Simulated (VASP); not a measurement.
```
CdS
1.0
    0.00000     2.91323     2.91323
    2.91323     0.00000     2.91323
    2.91323     2.91323     0.00000
Cd S
1 1
Cartesian
  0.00000   0.10000   0.00000
  1.45662   1.45662   1.45662
```

Level of theory: PBEsol GGA, VASP's PBE PAW potentials (set 64) (plane waves; VASP). Run with 480 eV cut-off, 8×8×8 Γ-centred mesh, Gaussian smearing of 0.050 eV, potentials Cd S.

Task: Which forces act on the atoms, in eV/Å?

Result: 
```json
[
 {"atom": "Cd1", "Fx": "0.000", "Fy": "-0.506", "Fz": "0.000"},
 {"atom": "S2", "Fx": "0.000", "Fy": "0.506", "Fz": "0.000"}
]
```

Task: Give the stress tensor in GPa (positive for a compressed cell).

Result: 
```
0.65  0.00  2.18
0.00  0.34  0.00
2.18  0.00  0.65
```
The pressure is its mean diagonal, 0.55 GPa.

The compound is CdS in the zinc blende structure, a metastable form; wurtzite is the usual one. This cell was strained or had an atom moved on purpose.
